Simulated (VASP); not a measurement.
# Si (a cell with a defect) in VASP: notebook, part 2 of 2

VASP 6.6.1.

## Step 4: Single point, PBE

Contents of INCAR:

```
SYSTEM = Si
PREC = Accurate
ENCUT = 520
EDIFF = 1E-6
ISMEAR = -1
SIGMA = 0.05
LREAL = Auto
LASPH = .True.
NELM = 100
ALGO = Normal
ISIF = 2
LWAVE = .False.
LCHARG = .False.
GGA = PE
NBANDS = 48
```

Contents of KPOINTS:

```
Automatic mesh
0
Gamma
  2 2 2
  0 0 0
```

Contents of POSCAR:

```
Si
1.0
    0.0000000000      5.4300000000      5.4300000000
    5.4300000000      0.0000000000      5.4300000000
    5.4300000000      5.4300000000      0.0000000000
Si
17
Direct
    0.0115877532     -0.0030627072     -0.0057453959
    0.1262302026      0.1143685083      0.1336696133
    0.0070423573     -0.0189580110      0.5053473297
    0.1477229282      0.1175448435      0.6169078269
   -0.0113857274      0.4878317680      0.0354396869
    0.1262180479      0.6254511971      0.1336801105
    0.0070395948      0.5063007366      0.5053548803
    0.1133581031      0.6126264273      0.6611288214
    0.4977169429     -0.0030766114     -0.0057427256
    0.6402790055      0.1395338858      0.0803911602
    0.5156928177      0.0149633517      0.4541204420
    0.6182977901      0.1175292818      0.6169162063
    0.4977023020      0.5108387661     -0.0057336096
    0.6151524862      0.6254440147      0.1336907919
    0.4817792818      0.5062978821      0.5053603131
    0.6182815838      0.6469994475      0.6169265193
    0.7756692449      0.2749791897      0.6741320442
```

On the command line:

```bash
$ cat potpaw_PBE.64/Si/POTCAR > POTCAR
$ mpirun -np 1 vasp_std > vasp.out
```

It took 7.4 min on 1 thread of Intel Xeon Platinum 8488C (Sapphire Rapids), shared host; peak memory 0.46 GiB.

It converged, with:

* Free energy: -87.8074 eV
* Pressure: 4.9 GPa
* Largest force: 0.540 eV/Å
* Band gap on the k mesh: zero (band 34 reaches 6.86 eV, above the bottom of band 35 at 6.77 eV)

Forces on the atoms (eV/Å):
```
Si  -0.009 -0.001  0.010
Si   0.003 -0.022  0.023
Si   0.030 -0.038  0.038
Si  -0.016 -0.039  0.016
Si  -0.087 -0.087  0.087
Si  -0.023 -0.022 -0.003
Si  -0.039 -0.039 -0.030
Si  -0.068 -0.067  0.068
Si  -0.008 -0.009  0.001
Si   0.021  0.021 -0.021
Si   0.001  0.001 -0.001
Si  -0.017 -0.017  0.039
Si  -0.001 -0.009  0.008
Si  -0.023  0.003  0.023
Si  -0.038  0.030  0.039
Si  -0.039 -0.016  0.017
Si   0.312  0.311 -0.312
```

Stress tensor (GPa, compression positive):
```
 4.87 -0.45  0.45
-0.45  4.87  0.45
 0.45  0.45  4.87
```

Levels at points of the mesh, in eV from the Fermi level:
```tsv
k point	band 30	band 31	band 32	band 33	band 34	band 35	band 36	band 37	band 38	band 39
(0.00, 0.00, 0.00)	-1.60	-0.95	-0.73	-0.73	-0.44	-0.08	-0.08	0.15	0.15	0.53
(0.50, 0.00, 0.00)	-1.52	-1.43	-1.41	-1.14	-0.17	0.20	0.81	0.87	0.94	1.31
(0.00, 0.50, 0.00)	-1.52	-1.43	-1.41	-1.14	-0.17	0.20	0.81	0.87	0.94	1.31
(0.00, 0.00, 0.50)	-1.51	-1.51	-1.34	-1.34	-0.27	0.42	0.42	1.13	1.13	1.21
(0.50, 0.50, 0.50)	-1.52	-1.43	-1.41	-1.14	-0.17	0.20	0.81	0.87	0.94	1.31
(0.50, 0.50, 0.00)	-2.00	-1.95	-1.80	-0.85	0.01	0.52	1.20	1.30	1.30	1.92
(0.00, 0.50, 0.50)	-2.00	-1.95	-1.79	-0.85	0.01	0.52	1.20	1.30	1.30	1.92
(0.50, 0.00, 0.50)	-2.00	-1.95	-1.80	-0.85	0.01	0.52	1.20	1.30	1.30	1.92
```

Caveat: the k points lie up to 0.50 Å⁻¹ apart.

## Step 5: Single point, PBE

Contents of INCAR:

```
SYSTEM = Si
PREC = Accurate
ENCUT = 520
EDIFF = 1E-6
ISMEAR = -1
SIGMA = 0.05
LREAL = Auto
LASPH = .TRUE.
NELM = 60
ALGO = Normal
ISIF = 2
LWAVE = .FALSE.
LCHARG = .FALSE.
GGA = PE
NBANDS = 48
```

Contents of KPOINTS:

```
regular mesh
0
G
  2 2 2
  0 0 0
```

Contents of POSCAR:

```
Si
1.0
    0.0000000000      5.4300000000      5.4300000000
    5.4300000000      0.0000000000      5.4300000000
    5.4300000000      5.4300000000      0.0000000000
Si
17
Direct
    0.0096302947     -0.0007190608     -0.0083892265
    0.1282705341      0.1134418048      0.1304139963
    0.0075198895     -0.0227705341      0.5081390424
    0.1424041436      0.1187472376      0.6199133517
   -0.0143395028      0.4850999079      0.0439472376
    0.1282784530      0.6276777164      0.1304073665
    0.0075341621      0.5069255064      0.5081302947
    0.1101170350      0.6095770718      0.6705448435
    0.4998682320     -0.0007024862     -0.0084069061
    0.6362162063      0.1356320442      0.0923233886
    0.5115241252      0.0109712707      0.4663473297
    0.6193136280      0.1187539595      0.6199012891
    0.4998721915      0.5090436464     -0.0084145488
    0.6140088398      0.6277011050      0.1303848987
    0.4777585635      0.5069675875      0.5081058932
    0.6193160221      0.6418430939      0.6198965009
    0.8513656538      0.3508787293      0.4467061694
```

Potentials or basis: VASP PAW PBE potentials, release 64 (Si).

On the command line:

```bash
$ cat potpaw_PBE.64/Si/POTCAR > POTCAR
$ mpirun -np 1 vasp_std > vasp.out
```

OUTCAR:

```text
SYSTEM = Si
   PREC = Accurate
   ENCUT = 520
   EDIFF = 1E-6
   ISMEAR = -1
   LREAL = Auto
   LASPH = .TRUE.
   NELM = 60
   ISIF = 2
   GGA = PE

 ion  position               nearest neighbor table
   1  0.010  0.999  0.992-   4 2.33   6 2.33   2 2.33  10 2.35
   2  0.128  0.113  0.130-   9 2.33   1 2.33   5 2.34   3 2.37  17 3.02
   3  0.008  0.977  0.508-   8 2.32   2 2.37  17 2.38   4 2.44  12 2.44
   4  0.142  0.119  0.620-  11 2.32   1 2.33   3 2.44   7 2.44  17 2.56
   5  0.986  0.485  0.044-   8 2.34  14 2.34   6 2.34   2 2.34  17 2.53
   6  0.128  0.628  0.130-  13 2.33   1 2.33   5 2.34   7 2.37  17 3.02
   7  0.008  0.507  0.508-   8 2.32   6 2.37  17 2.38   4 2.44  16 2.44
   8  0.110  0.610  0.671-  15 2.32   7 2.32   3 2.32   5 2.34
   9  0.500  0.999  0.992-  12 2.33  14 2.33   2 2.33  10 2.35
  10  0.636  0.136  0.092-  11 2.35  13 2.35   9 2.35   1 2.35
  11  0.512  0.011  0.466-   4 2.32  12 2.32  16 2.32  10 2.35
  12  0.619  0.119  0.620-  11 2.32   9 2.33   3 2.44  15 2.44  17 2.56
  13  0.500  0.509  0.992-  16 2.33  14 2.33   6 2.33  10 2.35
  14  0.614  0.628  0.130-  13 2.33   9 2.33   5 2.34  15 2.37  17 3.02
  15  0.478  0.507  0.508-   8 2.32  14 2.37  17 2.38  12 2.44  16 2.44
  16  0.619  0.642  0.620-  11 2.32  13 2.33   7 2.44  15 2.44  17 2.56
  17  0.851  0.351  0.447-  15 2.38   7 2.38   3 2.38   5 2.53  16 2.56  12 2.56   4 2.56  14 3.02
                             6 3.02   2 3.02

  LATTYP: Found a face centered cubic cell.
 ALAT       =    10.8600000000

  Lattice vectors:

 A1 = (   0.0000000000,   5.4300000000,   5.4300000000)
 A2 = (   5.4300000000,   0.0000000000,   5.4300000000)
 A3 = (   5.4300000000,   5.4300000000,   0.0000000000)

Analysis of symmetry for initial positions (statically):
=====================================================================
 Subroutine PRICEL returns:
 Original cell was already a primitive cell.

 Routine SETGRP: Setting up the symmetry group for a
 face centered cubic supercell.

[... 155 lines left out ...]
   LORBIT       =      0    0 simple, 1 ext, 2 COOP (PROOUT), +10 PAW based schemes
   GGA     = PE    functional components
   LHFCALC =     F    Hartree Fock is set to
   AEXX    =    0.0000 exact exchange contribution
   IVDW    =     0    specifies the selected vdW correction
   LEPSILON=     F    determine dielectric tensor
   LRPA    =     F    only Hartree local field effects (RPA)
 non-spin polarized calculation
  energy-cutoff  :      520.00
  volume of cell :      320.21
 maximum number of plane-waves:      8646
 NGX is ok and might be reduce to    60
   NGX = 29   NGY = 29   NGZ = 29

 number of electron      68.0000000 magnetization

 Free energy of the ion-electron system (eV)
  ---------------------------------------------------
  ext. energy  EPLUGINS =         0.00000000
  ---------------------------------------------------
  free energy    TOTEN  =       -87.82708763 eV

  energy without entropy =      -87.77769269  energy(sigma->0) =      -87.80239016

 E-fermi :   6.8536     XC(G=0):  -9.6865

 val. band max:        6.7661395397   @ k =   0.0000   0.0000   0.0000
 cond. band min:       6.8721642004   @ k =   0.5000   0.0000   0.5000
 fundamental gap:      0.1060246607
 Fermi energy:         6.8535789977

 k-point     1 :       0.0000    0.0000    0.0000
  band No.  band energies     occupation
      1      -6.2807      2.00000
      2      -3.8391      2.00000
      3      -3.6289      2.00000
      4      -3.6287      2.00000
      5      -3.4822      2.00000
      6      -2.7122      2.00000
[... 381 lines left out ...]
     45      10.1703      0.00000
     46      10.3960      0.00000
 [bands above 46 left out]

------------------------ aborting loop because EDIFF is reached ----------------------------------------

  FORCE on cell =-STRESS in cart. coord.  units (eV):
  Direction    XX          YY          ZZ          XY          YZ          ZX
  --------------------------------------------------------------------------------------
  -------------------------------------------------------------------------------------
  Total        9.7661763      9.7641137      9.7668312     -0.8133393      0.8130343      0.8117192
  in kB       48.8658724     48.8555523     48.8691496     -4.0696106      4.0680845      4.0615042
  external PRESSURE =      48.8635248 kB  Pullay stress =       0.0000000 kB

 VOLUME and BASIS-vectors are now :
 -----------------------------------------------------------------------------
  energy-cutoff  :      520.00
  volume of cell :      320.21
      direct lattice vectors                 reciprocal lattice vectors
     0.000000000  5.430000000  5.430000000    -0.092081031  0.092081031  0.092081031
     5.430000000  0.000000000  5.430000000     0.092081031 -0.092081031  0.092081031
     5.430000000  5.430000000  0.000000000     0.092081031  0.092081031 -0.092081031

 POSITION                                       TOTAL-FORCE (eV/Angst)
 -----------------------------------------------------------------------------------
     10.81054      5.43674      5.47839         0.019550      0.013181     -0.018993
      1.32414      1.40466      1.31250         0.013905      0.005682     -0.005761
      8.06555      2.80003      5.34719         0.053223     -0.003074      0.002731
      4.01093      4.13938      1.41805         0.030771     -0.008206     -0.030788
      2.87273      5.59077      7.98623        -0.037496     -0.038130      0.037554
      4.11640      1.40466      4.10484         0.005290      0.005227     -0.014382
[... 9 lines left out ...]
      6.85125      6.72892      6.84809        -0.009193      0.030609     -0.030668
      4.33089      7.04853      6.52819        -0.289453     -0.288676      0.289786
 -----------------------------------------------------------------------------------
    total drift:                                0.001082      0.004755     -0.003051

  FREE ENERGIE OF THE ION-ELECTRON SYSTEM (eV)
  ---------------------------------------------------
  free  energy   TOTEN  =       -87.8270876267 eV

  energy  without entropy=      -87.7776926904  energy(sigma->0) =      -87.80239016
```

OSZICAR:

```text
N       E                     dE             d eps       ncg     rms          rms(c)
DAV:   1     0.164289125827E+03    0.16429E+03   -0.26105E+04   768   0.117E+03
DAV:   2    -0.739739175996E+02   -0.23826E+03   -0.22519E+03   920   0.171E+02
DAV:   3    -0.891112505945E+02   -0.15137E+02   -0.14762E+02  1000   0.377E+01
DAV:   4    -0.894354008386E+02   -0.32415E+00   -0.32299E+00   960   0.675E+00
DAV:   5    -0.894432098184E+02   -0.78090E-02   -0.78051E-02   944   0.101E+00    0.146E+01
DAV:   6    -0.882777436792E+02    0.11655E+01   -0.89309E-01   904   0.287E+00    0.883E+00
DAV:   7    -0.878188055766E+02    0.45894E+00   -0.12171E+00   904   0.326E+00    0.889E-01
DAV:   8    -0.878248548538E+02   -0.60493E-02   -0.66580E-02   896   0.930E-01    0.449E-01
DAV:   9    -0.878260941239E+02   -0.12393E-02   -0.65458E-03   904   0.278E-01    0.207E-01
DAV:  10    -0.878268397548E+02   -0.74563E-03   -0.95731E-04   896   0.108E-01    0.931E-02
DAV:  11    -0.878270696041E+02   -0.22985E-03   -0.25705E-04   896   0.609E-02    0.274E-02
DAV:  12    -0.878270848164E+02   -0.15212E-04   -0.18833E-05   960   0.161E-02    0.882E-03
DAV:  13    -0.878270873758E+02   -0.25594E-05   -0.44695E-06   888   0.773E-03    0.262E-03
DAV:  14    -0.878270876267E+02   -0.25090E-06   -0.21906E-07   568   0.180E-03
   1 F= -.87827088E+02 E0= -.87802390E+02  d E =-.493949E-01
```

stdout:

```text
POSCAR found type information on POSCAR Si
 POSCAR found :  1 types and      17 ions
 scaLAPACK will be used
 LDA part: xc-table for (Slater+PW92), standard interpolation
 POSCAR, INCAR and KPOINTS ok, starting setup
 FFT: planning ... GRIDC
 FFT: planning ... GRID_SOFT
 FFT: planning ... GRID
 WAVECAR not read
 entering main loop
```

Wall time 6.5 min (1 thread of Intel Xeon Platinum 8488C (Sapphire Rapids), shared host); peak memory 0.47 GiB.

Results:

| Property | Result |
| --- | --- |
| Free energy | -87.8271 eV |
| Pressure | 4.9 GPa |
| Largest force | 0.501 eV/Å |
| Band gap on the k mesh | zero (band 34 reaches 6.87 eV, above the bottom of band 35 at 6.77 eV) |

Forces in eV/Å, atoms in the order of the input:
```
Si   0.020  0.013 -0.019
Si   0.014  0.006 -0.006
Si   0.053 -0.003  0.003
Si   0.031 -0.008 -0.031
Si  -0.037 -0.038  0.038
Si   0.005  0.005 -0.014
Si  -0.003 -0.003 -0.054
Si  -0.002 -0.003  0.003
Si   0.020  0.019 -0.012
Si   0.078  0.080 -0.079
Si   0.075  0.073 -0.074
Si   0.030  0.031  0.008
Si   0.012  0.019 -0.019
Si   0.006  0.014 -0.006
Si  -0.003  0.054  0.003
Si  -0.009  0.031 -0.031
Si  -0.289 -0.289  0.290
```

Stress tensor (GPa, compression positive):
```
 4.89 -0.41  0.41
-0.41  4.89  0.41
 0.41  0.41  4.89
```

Levels at points of the mesh, in eV from the Fermi level:
```
           k point  band 30  band 31  band 32  band 33  band 34  band 35  band 36  band 37  band 38  band 39
(0.00, 0.00, 0.00)    -1.61    -0.93    -0.74    -0.74    -0.45    -0.09    -0.09     0.14     0.14     0.52
(0.50, 0.00, 0.00)    -1.53    -1.44    -1.41    -1.15    -0.18     0.22     0.80     0.85     0.93     1.31
(0.00, 0.50, 0.00)    -1.53    -1.44    -1.41    -1.15    -0.18     0.21     0.80     0.85     0.93     1.31
(0.00, 0.00, 0.50)    -1.51    -1.51    -1.35    -1.35    -0.29     0.42     0.42     1.12     1.12     1.21
(0.50, 0.50, 0.50)    -1.53    -1.44    -1.41    -1.15    -0.18     0.22     0.80     0.85     0.93     1.31
(0.50, 0.50, 0.00)    -2.01    -1.96    -1.80    -0.87     0.02     0.52     1.18     1.29     1.29     1.92
(0.00, 0.50, 0.50)    -2.01    -1.96    -1.80    -0.87     0.02     0.52     1.18     1.29     1.29     1.92
(0.50, 0.00, 0.50)    -2.01    -1.96    -1.80    -0.87     0.02     0.52     1.18     1.29     1.29     1.92
```

Caveat: the k points lie up to 0.50 Å⁻¹ apart.
